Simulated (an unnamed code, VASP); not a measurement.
**AlGaTe2 in VASP and in the unnamed code**

```
CELL_PARAMETERS angstrom
0.00000 6.22117 0.00000
6.22117 0.00000 0.00000
3.11058 3.11058 -5.84469
ATOMIC_POSITIONS crystal
Al 0.50000 0.50000 0.00000
Al 0.25000 0.75000 0.50000
Ga 0.00000 0.00000 0.00000
Ga 0.75000 0.25000 0.50000
Te 0.37500 0.38500 0.75000
Te 0.61500 0.12500 0.25000
Te 0.87500 0.86500 0.75000
Te 0.13500 0.62500 0.25000
```

The cell was built by a generator and needn't be a form met in nature.

Alike in both runs: task single point; functional PBEsol; k mesh 6 × 6 × 6; no spin polarisation.

|  | VASP | unnamed code |
| --- | --- | --- |
| version | VASP 6.6.1 | unnamed code |
| potentials or method | VASP PAW PBE potentials, release 64 (Al, Ga_d, Te) | PAW plane waves |
| plane-wave cutoff (eV) | 520 | 500 |
| occupations | fermi-dirac, width 0.1 eV | fermi-dirac |
| valence electrons in the cell | 56 | 96 |

The unnamed code gave:

- gap on the k mesh at the Fermi level (eV): none
- pressure (GPa): 7.0
- largest component of the traceless stress (GPa): 1.62
- rms of the force components (eV/Å): 0.308

What did VASP give for the same quantities?

gap on the k mesh at the Fermi level (eV): none; pressure (GPa): 7.1; largest component of the traceless stress (GPa): 1.62; rms of the force components (eV/Å): 0.300.

Atom by atom the forces differ by 0.008 eV/Å (rms over components). A gap of «none» marks a metal or a gap that the smearing closes. The two sets of potentials don't hold the same shells in valence.

Caveats: the PAW data sets were made with another functional, which shifts forces and pressure a little (VASP). The runs have no spin-orbit coupling, so splittings on Te are missing.
